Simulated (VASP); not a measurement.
The system is Zr3PdSe4.

```
Zr Pd Se
1.0
     3.19192    0.00000    0.00000
     0.00000    3.19192    0.00000
     0.00000    0.00000   15.68975
Zr Pd Se
3 1 4
Direct
  0.50000 0.50000 0.25611
  0.50000 0.50000 0.50000
  0.50000 0.50000 0.74389
  0.50000 0.50000 0.00000
  0.00000 0.00000 0.86342
  0.00000 0.00000 0.13658
  0.00000 0.00000 0.37807
  0.00000 0.00000 0.62193
```

The cell was built by a generator and needn't be a form met in nature.

```yaml
Program: VASP 6.6.1
Task: relaxation of cell and atoms
Functional: PBE
Potentials_or_basis: VASP PAW PBE potentials, release 64 (Zr_sv, Pd, Se)
Cutoff: 520 eV
k_mesh: 4 × 4 × 1
Occupations: gaussian, width 0.15 eV
Spin: no spin polarisation
```

At the start: pressure -1.9 GPa; volume 19.98 Å³/atom.

Problem. How do energy, volume and symmetry change on relaxing?

Solution. Over 16 steps the energy falls by 288.3 meV/atom and the volume is 19.09 Å³/atom (-4.4 %); space group P4/mmm (No. 123, to 0.05 Å).

The path:
| step | energy change (eV) | largest force (eV/Å) | pressure (GPa) | volume (Å³) |
| --- | --- | --- | --- | --- |
| 1 | 0.0000 | 0.8706 | -1.93 | 159.85 |
| 2 | -1.9830 | 1.0456 | 0.62 | 153.04 |
| 3 | -2.0625 | 1.2023 | 1.71 | 151.38 |
| 4 | -2.1903 | 0.7313 | -1.20 | 155.69 |
| 5 | -2.1983 | 0.5573 | -2.20 | 157.37 |
| 6 | -2.2516 | 0.5204 | 0.65 | 153.59 |
| 7 | -2.2557 | 0.4292 | 0.13 | 154.35 |
| 8 | -2.2745 | 0.2974 | -0.05 | 154.20 |
| 9 | -2.2889 | 0.1347 | -0.22 | 153.91 |
| 10 | -2.3016 | 0.1065 | -0.09 | 153.34 |
| 11 | -2.3053 | 0.0932 | 0.10 | 152.75 |
| 12 | -2.3054 | 0.0853 | 0.08 | 152.81 |
| 13 | -2.3045 | 0.0990 | 0.20 | 153.08 |
| 14 | -2.3054 | 0.0808 | -0.03 | 152.86 |
| 15 | -2.3054 | 0.0853 | -0.05 | 152.83 |
| 16 | -2.3065 | 0.0550 | 0.20 | 152.76 |

Final structure:
```xyz
8
Lattice="3.3811 0.0000 0.0000 0.0000 3.3811 0.0000 0.0000 0.0000 13.3622" Properties=species:S:1:pos:R:3 pbc="T T T"
Zr    1.6906    1.6906    3.2150
Zr    1.6906    1.6906    6.6811
Zr    1.6906    1.6906   10.1472
Pd    1.6906    1.6906   13.3622
Se    0.0000    0.0000   11.5850
Se    0.0000    0.0000    1.7772
Se    0.0000    0.0000    5.0606
Se    0.0000    0.0000    8.3016
```

Caveat: the k mesh is coarse (spacing up to 0.49 Å⁻¹), so the values aren't converged; the relaxation stopped at a loose force limit of 0.08 eV/Å, so its end isn't a converged minimum.

Time and hardware: the PBE cell relaxation behind this (8 atoms in its input) took 2.8 min (wall time) on one MPI rank of Intel Xeon 6975P-C (Granite Rapids). Command: `mpirun -np 1 vasp_std > vasp.out`. The host was shared with other jobs, which can slow a run.
